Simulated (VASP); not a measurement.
A convergence study with VASP on TiSe$_{2}$ (space group no. 164 when undisturbed): a few settings are varied, all else stays as given below, so the limit is that of these other settings. One atom is moved off its site, so that forces are finite.

```
CELL_PARAMETERS angstrom
      1.76469    -3.05653     0.00000
      1.76469     3.05653     0.00000
      0.00000     0.00000     5.99197
ATOMIC_POSITIONS crystal
  Ti 0.00000 0.00000 0.00834
  Se 0.33333 0.66667 0.25500
  Se 0.66667 0.33333 0.74500
```

Computed with PBE GGA, VASP's PBE PAW potentials (set 64) (plane waves; VASP). The last row used: 300 eV cut-off, 11×11×6 Γ-centred mesh, Fermi-Dirac smearing of 0.10 eV, potentials Ti_sv Se.

| setting | E (eV/atom) | pressure (GPa) | irreducible k-points |
|---|---|---|---|
| EDIFF = 1E-01 | -6.0485 | 2.32 | 84 |
| EDIFF = 1E-02 | -6.0493 | 0.93 | 84 |
| EDIFF = 1E-03 | -6.0491 | 2.29 | 84 |
| EDIFF = 1E-04 | -6.0491 | 2.38 | 84 |
| EDIFF = 1E-05 | -6.0491 | 2.21 | 84 |
| EDIFF = 1E-06 | -6.0491 | 2.20 | 84 |
| EDIFF = 1E-07 | -6.0491 | 2.20 | 84 |
| EDIFF = 1E-08 | -6.0491 | 2.20 | 84 |
| EDIFF = 1E-10 | -6.0491 | 2.20 | 84 |
| EDIFF = 1E-12 | -6.0491 | 2.20 | 84 |

The energy settles sooner than the pressure. At EDIFF = 1E-02 the energy is already close to its limit, while the pressure is 0.93 GPa against a converged 2.20 GPa. Pressures at loose thresholds scatter without a trend, so the one at 1E-01 is nearer the limit only by chance.

Left out are rungs that failed or repeat a setting and relaxations that didn't move; long series are thinned to 24 rows.

The structure is a typed TiSe2 crystal (space group no. 164). The cell was not relaxed at this level, it is distorted from the ideal structure.
